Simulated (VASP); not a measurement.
Calculation: r2SCAN meta-GGA, VASP's PBE PAW potentials (set 64) (plane waves; VASP 6.6.1).

VASP ran on this input.

POSCAR:
```
C(111) slab
1
    2.5193597924    -0.0000000000    -0.0000000000
   -1.2596798962     2.1818290074     0.0000000000
    0.0000000000     0.0000000000    25.2680545073
C
10
Direct
  0.0000000000   0.0000000000   0.3473580000
  0.3333330000   0.6666670000   0.3270060000
  0.6666670000   0.3333330000   0.4287670000
  0.0000000000   0.0000000000   0.4084150000
  0.3333330000   0.6666670000   0.5101760000
  0.6666670000   0.3333330000   0.4898240000
  0.0000000000   0.0000000000   0.5915850000
  0.3333330000   0.6666670000   0.5712330000
  0.6666670000   0.3333330000   0.6729940000
  0.0000000000   0.0000000000   0.6526420000
```

KPOINTS:
```
Automatic mesh
0
Gamma
12 12 1
0 0 0
```

### INCAR
```
EDIFF  =  1E-5   ! SCF stop (eV)
ISIF  =  2   ! forces and stress, cell fixed
PREC  =  Normal
LDIPOL  =  .TRUE.
SIGMA  =  0.1   ! width (eV)
LMIXTAU  =  .TRUE.
LWAVE  =  .TRUE.
LCHARG  =  .FALSE.
ALGO  =  Normal   ! blocked Davidson
ISMEAR  =  1   ! Methfessel-Paxton
METAGGA  =  R2SCAN
ENCUT  =  450
SYSTEM  =  C(111) slab
LREAL  =  .FALSE.
EDIFFG  =  -0.03   ! ionic stop
LASPH  =  .TRUE.
NELM  =  100
NELMIN  =  4
NSW  =  50   ! most ionic steps
IBRION  =  2   ! conjugate gradients
IDIPOL  =  3
DIPOL  =  0.5 0.5 0.5
```

POTCAR, in this order: C (PBE.64 set). Program: vasp_std.

What VASP printed:

**OUTCAR**
```
 ion  position               nearest neighbor table
   1  0.000  0.000  0.347-   2 1.54   2 1.54   2 1.54   4 1.54
   2  0.333  0.667  0.327-   1 1.54   1 1.54   1 1.54
   3  0.667  0.333  0.429-   4 1.54   4 1.54   4 1.54   6 1.54
   4  0.000  0.000  0.408-   3 1.54   3 1.54   3 1.54   1 1.54
   5  0.333  0.667  0.510-   6 1.54   6 1.54   6 1.54   8 1.54
   6  0.667  0.333  0.490-   5 1.54   5 1.54   5 1.54   3 1.54
   7  0.000  0.000  0.592-   8 1.54   8 1.54   8 1.54  10 1.54
   8  0.333  0.667  0.571-   7 1.54   7 1.54   7 1.54   5 1.54
   9  0.667  0.333  0.673-  10 1.54  10 1.54  10 1.54
  10  0.000  0.000  0.653-   9 1.54   9 1.54   9 1.54   7 1.54
  LATTYP: Found a hexagonal cell.
 ALAT       =     2.5193597924
 C/A-ratio  =    10.0295537714
 Subroutine PRICEL returns:
 Original cell was already a primitive cell.
 Subroutine GETGRP returns: Found 12 space group operations
The static configuration has the point symmetry D_3d.
The dynamic configuration has the point symmetry D_3d.
 Subroutine INISYM returns: Found 12 space group operations
 Subroutine IBZKPT returns following result:
 Found     19 irreducible k-points:

 Following reciprocal coordinates:
            Coordinates               Weight
  0.000000  0.000000  0.000000      1.000000
  0.083333 -0.000000  0.000000      6.000000
  0.166667  0.000000  0.000000      6.000000
  0.250000  0.000000  0.000000      6.000000
  0.333333 -0.000000  0.000000      6.000000
  0.416667  0.000000  0.000000      6.000000
  0.500000  0.000000  0.000000      3.000000
  0.083333  0.083333  0.000000      6.000000
  0.166667  0.083333  0.000000     12.000000
  0.250000  0.083333  0.000000     12.000000
  0.333333  0.083333  0.000000     12.000000
  0.416667  0.083333  0.000000     12.000000
  0.166667  0.166667  0.000000      6.000000
  0.250000  0.166667  0.000000     12.000000
  0.333333  0.166667  0.000000     12.000000
  0.416667  0.166667  0.000000      6.000000
  0.250000  0.250000  0.000000      6.000000
  0.333333  0.250000  0.000000     12.000000
  0.333333  0.333333  0.000000      2.000000
   k-points           NKPTS =     19   k-points in BZ     NKDIM =     19   number of bands    NBANDS=     26
   number of dos      NEDOS =    301   number of ions     NIONS =     10
   total plane-waves  NPLWV =  27440
   dimension x,y,z NGX =    14 NGY =   14 NGZ =  140
   dimension x,y,z NGXF=    28 NGYF=   28 NGZF=  280
   ions per type =              10
   PREC   = normal    normal or accurate (medium, high low for compatibility)
   ISTART =      0    job   : 0-new  1-cont  2-samecut
   ICHARG =      2    charge: 1-file 2-atom 10-const
   ISPIN  =      1    spin polarized calculation?
   LNONCOLLINEAR =      F non collinear calculations
   LSORBIT =      F    spin-orbit coupling
   INIWAV =      1    electr: 0-lowe 1-rand  2-diag
   ENCUT  =  450.0 eV  33.07 Ry    5.75 a.u.   4.36  4.36 43.71*2*pi/ulx,y,z
   NELM   =    100;   NELMIN=  4; NELMDL= -5     # of ELM steps
   EDIFF  = 0.1E-04   stopping-criterion for ELM
   LREAL  =      F    real-space projection
   NLSPLINE    = F    spline interpolate recip. space projectors
   LMAXMIX     =    2 max onsite mixed and CHGCAR
   VOSKOWN=      0    Vosko Wilk Nusair interpolation
   EDIFFG = -.3E-01   stopping-criterion for IOM
   NSW    =     50    number of steps for IOM
   NBLOCK =      1;   KBLOCK =     50    inner block; outer block
   IBRION =      2    ionic relax: 0-MD 1-quasi-New 2-CG
   NFREE  =      1    steps in history (QN), initial steepest desc. (CG)
   ISIF   =      2    stress and relaxation
   ISYM   =      2    0-nonsym 1-usesym 2-fastsym
   TEIN   =    0.0    initial temperature
   TEBEG  =    0.0;   TEEND  =   0.0 temperature during run
   SMASS  =  -3.00    Nose mass-parameter (am)
   PSTRESS=    0.0 pullay stress
...
```

**OSZICAR**
```
...
   1 F= -.93009781E+02 E0= -.93004192E+02  d E =-.930098E+02
       N       E                     dE             d eps       ncg     rms          rms(c)
DAV:   1    -0.926395940489E+02    0.37018E+00   -0.34635E+02  1008   0.122E+02    0.492E+00
DAV:   2    -0.936914312795E+02   -0.10518E+01   -0.84898E+00  1316   0.179E+01    0.251E+00
DAV:   3    -0.936720108510E+02    0.19420E-01   -0.23526E-01  1308   0.343E+00    0.179E+00
DAV:   4    -0.936394020547E+02    0.32609E-01   -0.10174E-01  1264   0.236E+00    0.587E-01
DAV:   5    -0.936327044626E+02    0.66976E-02   -0.88226E-02  1090   0.226E+00    0.271E-01
DAV:   6    -0.936444689679E+02   -0.11765E-01   -0.12073E-02  1076   0.896E-01    0.950E-02
DAV:   7    -0.936461009040E+02   -0.16319E-02   -0.36295E-03  1088   0.556E-01    0.468E-02
DAV:   8    -0.936458220970E+02    0.27881E-03   -0.10729E-03  1102   0.284E-01    0.250E-02
DAV:   9    -0.936464662250E+02   -0.64413E-03   -0.10547E-03  1012   0.310E-01    0.123E-02
DAV:  10    -0.936466354863E+02   -0.16926E-03   -0.46095E-04  1024   0.208E-01    0.895E-03
DAV:  11    -0.936467337879E+02   -0.98302E-04   -0.34497E-04  1088   0.177E-01    0.706E-03
DAV:  12    -0.936469426357E+02   -0.20885E-03   -0.20871E-04  1012   0.135E-01    0.424E-03
DAV:  13    -0.936469136002E+02    0.29035E-04   -0.24027E-04  1072   0.133E-01    0.314E-03
DAV:  14    -0.936470392599E+02   -0.12566E-03   -0.66175E-05  1022   0.771E-02    0.155E-03
DAV:  15    -0.936470619960E+02   -0.22736E-04   -0.34206E-05   868   0.516E-02    0.962E-04
DAV:  16    -0.936472592455E+02   -0.19725E-03   -0.23048E-05   870   0.453E-02    0.126E-03
DAV:  17    -0.936472978138E+02   -0.38568E-04   -0.32661E-06   816   0.166E-02    0.105E-03
DAV:  18    -0.936473052203E+02   -0.74065E-05   -0.64689E-06   724   0.244E-02
   2 F= -.93647305E+02 E0= -.93647437E+02  d E =-.637524E+00
       N       E                     dE             d eps       ncg     rms          rms(c)
DAV:   1    -0.939982175544E+02   -0.35092E+00   -0.71293E+01   998   0.547E+01    0.148E+00
DAV:   2    -0.940621010782E+02   -0.63884E-01   -0.80747E-01  1332   0.537E+00    0.911E-01
DAV:   3    -0.940635098268E+02   -0.14087E-02   -0.62827E-02  1268   0.196E+00    0.463E-01
DAV:   4    -0.940744376666E+02   -0.10928E-01   -0.37130E-02  1274   0.137E+00    0.183E-01
DAV:   5    -0.940861789765E+02   -0.11741E-01   -0.89754E-03  1088   0.786E-01    0.101E-01
DAV:   6    -0.940873320240E+02   -0.11530E-02   -0.10634E-03  1138   0.242E-01    0.296E-02
DAV:   7    -0.940873140218E+02    0.18002E-04   -0.30770E-04  1102   0.148E-01    0.160E-02
DAV:   8    -0.940873728227E+02   -0.58801E-04   -0.23051E-04  1130   0.122E-01    0.725E-03
DAV:   9    -0.940875403268E+02   -0.16750E-03   -0.20039E-04  1060   0.105E-01    0.363E-03
DAV:  10    -0.940876317219E+02   -0.91395E-04   -0.57925E-05   988   0.615E-02    0.295E-03
DAV:  11    -0.940876329079E+02   -0.11861E-05   -0.33203E-05   972   0.451E-02
   3 F= -.94087633E+02 E0= -.94087560E+02  d E =-.107785E+01
       N       E                     dE             d eps       ncg     rms          rms(c)
DAV:   1    -0.940875203513E+02    0.11137E-03   -0.51383E-02  1062   0.149E+00    0.396E-02
DAV:   2    -0.940874728077E+02    0.47544E-04   -0.64153E-04  1342   0.154E-01    0.255E-02
DAV:   3    -0.940874910376E+02   -0.18230E-04   -0.61542E-05  1020   0.679E-02    0.133E-02
DAV:   4    -0.940875907903E+02   -0.99753E-04   -0.44744E-05   938   0.600E-02    0.597E-03
DAV:   5    -0.940875971917E+02   -0.64014E-05   -0.13457E-05   790   0.382E-02
   4 F= -.94087597E+02 E0= -.94087533E+02  d E =-.107782E+01
       N       E                     dE             d eps       ncg     rms          rms(c)
DAV:   1    -0.940850628897E+02    0.25279E-02   -0.96747E-01  1126   0.690E+00    0.162E-01
DAV:   2    -0.940863297422E+02   -0.12669E-02   -0.15140E-02  1384   0.861E-01    0.118E-01
DAV:   3    -0.940863728120E+02   -0.43070E-04   -0.14168E-03  1138   0.296E-01    0.575E-02
DAV:   4    -0.940864959939E+02   -0.12318E-03   -0.40504E-04  1202   0.177E-01    0.258E-02
DAV:   5    -0.940869099393E+02   -0.41395E-03   -0.27846E-04  1006   0.154E-01    0.749E-03
DAV:   6    -0.940869190855E+02   -0.91462E-05   -0.37108E-05   878   0.527E-02
   5 F= -.94086919E+02 E0= -.94087047E+02  d E =0.678106E-03
       N       E                     dE             d eps       ncg     rms          rms(c)
DAV:   1    -0.940896011860E+02   -0.26912E-02   -0.26742E-01  1128   0.363E+00    0.850E-02
DAV:   2    -0.940899469987E+02   -0.34581E-03   -0.42626E-03  1354   0.463E-01    0.618E-02
DAV:   3    -0.940898236916E+02    0.12331E-03   -0.41959E-04  1120   0.165E-01    0.305E-02
DAV:   4    -0.940900448480E+02   -0.22116E-03   -0.11707E-04  1162   0.994E-02    0.144E-02
DAV:   5    -0.940901048240E+02   -0.59976E-04   -0.34610E-05  1040   0.549E-02    0.371E-03
DAV:   6    -0.940901209009E+02   -0.16077E-04   -0.32343E-06   876   0.173E-02    0.198E-03
DAV:   7    -0.940901407003E+02   -0.19799E-04   -0.40611E-06   724   0.182E-02    0.101E-03
DAV:   8    -0.940901503112E+02   -0.96110E-05   -0.19924E-06   712   0.147E-02
   6 F= -.94090150E+02 E0= -.94090169E+02  d E =-.255312E-02
       N       E                     dE             d eps       ncg     rms          rms(c)
DAV:   1    -0.940904002532E+02   -0.25955E-03   -0.17747E-01   988   0.285E+00    0.677E-02
DAV:   2    -0.940907155260E+02   -0.31527E-03   -0.34121E-03  1332   0.404E-01    0.526E-02
DAV:   3    -0.940903934497E+02    0.32208E-03   -0.51857E-04  1110   0.187E-01    0.301E-02
DAV:   4    -0.940905926560E+02   -0.19921E-03   -0.18448E-04  1038   0.117E-01    0.948E-03
DAV:   5    -0.940908718512E+02   -0.27920E-03   -0.14863E-04   992   0.108E-01    0.575E-03
DAV:   6    -0.940908736068E+02   -0.17557E-05   -0.18936E-05   778   0.370E-02
   7 F= -.94090874E+02 E0= -.94090924E+02  d E =-.723296E-03
       N       E                     dE             d eps       ncg     rms          rms(c)
DAV:   1    -0.940909360752E+02   -0.64224E-04   -0.18301E-03   996   0.291E-01    0.650E-03
DAV:   2    -0.940909294884E+02    0.65868E-05   -0.37512E-05  1118   0.457E-02    0.507E-03
DAV:   3    -0.940909261370E+02    0.33514E-05   -0.65201E-06   700   0.226E-02    0.266E-03
DAV:   4    -0.940909335509E+02   -0.74139E-05   -0.31095E-06   668   0.154E-02
   8 F= -.94090934E+02 E0= -.94090983E+02  d E =-.783240E-03
       N       E                     dE             d eps       ncg     rms          rms(c)
DAV:   1    -0.940909270323E+02   -0.89530E-06   -0.35254E-02   990   0.131E+00    0.359E-02
DAV:   2    -0.940908916988E+02    0.35333E-04   -0.72358E-04  1304   0.191E-01    0.237E-02
DAV:   3    -0.940908849408E+02    0.67580E-05   -0.49015E-05  1032   0.675E-02    0.137E-02
DAV:   4    -0.940909555310E+02   -0.70590E-04   -0.31362E-05   800   0.534E-02    0.390E-03
DAV:   5    -0.940909940678E+02   -0.38537E-04   -0.32554E-05   822   0.556E-02    0.220E-03
DAV:   6    -0.940910416018E+02   -0.47534E-04   -0.77087E-06   782   0.236E-02    0.136E-03
DAV:   7    -0.940910043580E+02    0.37244E-04   -0.20178E-06   668   0.140E-02    0.580E-04
DAV:   8    -0.940910115695E+02   -0.72114E-05   -0.16200E-06   650   0.116E-02
   9 F= -.94091012E+02 E0= -.94091063E+02  d E =-.780186E-04
       N       E                     dE             d eps       ncg     rms          rms(c)
DAV:   1    -0.940910386848E+02   -0.34327E-04   -0.43218E-03   988   0.459E-01    0.125E-02
DAV:   2    -0.940910282380E+02    0.10447E-04   -0.88848E-05  1320   0.671E-02    0.837E-03
DAV:   3    -0.940910432467E+02   -0.15009E-04   -0.53904E-06   720   0.246E-02    0.491E-03
DAV:   4    -0.940910551265E+02   -0.11880E-04   -0.49812E-06   698   0.222E-02    0.117E-03
DAV:   5    -0.940910576505E+02   -0.25240E-05   -0.47854E-06   688   0.229E-02
  10 F= -.94091058E+02 E0= -.94091109E+02  d E =-.124100E-03
```

### OUTCAR
```
------------------------ aborting loop because EDIFF is reached ----------------------------------------
  FORCE on cell =-STRESS in cart. coord.  units (eV):
  Direction    XX          YY          ZZ          XY          YZ          ZX
  --------------------------------------------------------------------------------------
  Total       -0.6188173     -0.6188170      0.0443902      0.0000000      0.0000000      0.0000000
  in kB       -7.1382269     -7.1382231      0.5120525      0.0000000      0.0000000      0.0000000
  external PRESSURE =      -4.5881325 kB  Pullay stress =       0.0000000 kB
  volume of cell :      138.89
      direct lattice vectors                 reciprocal lattice vectors
     2.519359792  0.000000000  0.000000000     0.396926236  0.229165530  0.000000000
    -1.259679896  2.181829007  0.000000000     0.000000000  0.458331059  0.000000000
     0.000000000  0.000000000 25.268054507     0.000000000  0.000000000  0.039575663
 POSITION                                       TOTAL-FORCE (eV/Angst)
 -----------------------------------------------------------------------------------
      0.00000      0.00000      8.64356        -0.000000      0.000000     -0.005106
     -0.00000      1.45455      8.37768        -0.000000      0.000000     -0.024945
      1.25968      0.72728     10.81859         0.000000     -0.000000      0.008518
     -0.00000      0.00000     10.33698        -0.000000      0.000000     -0.019741
     -0.00000      1.45455     12.88784         0.000000      0.000000     -0.009030
      1.25968      0.72728     12.38021        -0.000000      0.000000      0.009030
      0.00000      0.00000     14.93107         0.000000     -0.000000      0.019741
     -0.00000      1.45455     14.44946        -0.000000      0.000000     -0.008518
      1.25968      0.72728     16.89038         0.000000      0.000000      0.024945
      0.00000      0.00000     16.62449         0.000000     -0.000000      0.005106
 -----------------------------------------------------------------------------------
    total drift:                                0.000000     -0.000000      0.000000
  FREE ENERGIE OF THE ION-ELECTRON SYSTEM (eV)
  ---------------------------------------------------
  free  energy   TOTEN  =       -94.0910576505 eV

  energy  without entropy=      -94.0912103058  energy(sigma->0) =      -94.09110854

 reached required accuracy - stopping structural energy minimisation
```
(Selected blocks of OUTCAR.)

File CONTCAR:
```
C(111) slab
   1.00000000000000
     2.5193597924000000    0.0000000000000000    0.0000000000000000
    -1.2596798962000000    2.1818290074000002    0.0000000000000000
     0.0000000000000000    0.0000000000000000   25.2680545073000005
  C
    10
Direct
     0.0000000000000000    0.0000000000000000    0.3420746920097096
     0.3333330000000032    0.6666669999999968    0.3315520691641796
     0.6666669999999968    0.3333330000000032    0.4281530533004508
     0.0000000000000000    0.0000000000000000    0.4090928163458717
     0.3333330000000032    0.6666669999999968    0.5100449049530440
     0.6666669999999968    0.3333330000000032    0.4899550950469561
     0.0000000000000000    0.0000000000000000    0.5909071836541283
     0.3333330000000032    0.6666669999999968    0.5718469466995492
     0.6666669999999968    0.3333330000000032    0.6684479308358205
     0.0000000000000000    0.0000000000000000    0.6579253079902901
```

OUTCAR:
```
 val. band max:        1.5119871377   @ k =   0.3333   0.0833   0.0000

 cond. band min:       1.5820339585   @ k =   0.3333   0.0833   0.0000


 Fermi energy:         1.5713823673

 k-point     1 :       0.0000    0.0000    0.0000
  band No.  band energies     occupation
      1     -22.7099      2.00000
      2     -21.5764      2.00000
      3     -20.2419      2.00000
      4     -18.7352      2.00000
      5     -17.3378      2.00000
      6     -12.3820      2.00000
      7      -9.3569      2.00000
      8      -6.4775      2.00000
      9      -3.4856      2.00000
     10      -3.1453      2.00000
     11      -3.1452      2.00000
     12      -2.4735      2.00000
     13      -2.4733      2.00000
     14      -1.8218      2.00000
     15      -1.8217      2.00000
     16      -1.2573      2.00000
     17      -1.2572      2.00000
     18      -0.7526      2.00000
     19      -0.7525      2.00000
     20       1.4784      2.03245
     21       2.8890     -0.00000
     22       6.3227      0.00000
     23       6.3229      0.00000
     24       6.4164      0.00000
     25       6.4167      0.00000
     26       7.2031      0.00000

 k-point     2 :       0.0833   -0.0000    0.0000
  band No.  band energies     occupation
      1     -22.5315      2.00000
      2     -21.3995      2.00000
      3     -20.0681      2.00000
      4     -18.5669      2.00000
      5     -17.1769      2.00000
      6     -12.2253      2.00000
      7      -9.2067      2.00000
      8      -6.3518      2.00000
      9      -4.0580      2.00000
     10      -3.5536      2.00000
     11      -3.5047      2.00000
     12      -3.2691      2.00000
     13      -2.8445      2.00000
     14      -2.6254      2.00000
     15      -2.1524      2.00000
     16      -2.0019      2.00000
     17      -1.5447      2.00000
     18      -1.4793      2.00000
     19      -1.0132      2.00000
     20       1.6220      0.25343
     21       2.7401     -0.00000
     22       6.2761      0.00000
...
```

At this cut-off the stress carries a Pulay error, which pulls relaxed volumes low.

The cell is a thin slab with vacuum, built from C (diamond): (111) face, bare on both sides. Its 1×1 cell rules out the 2×1 reconstruction that the clean surface takes, and the run has no spin polarisation. The partly filled surface bands at the Fermi level belong to this constrained state.
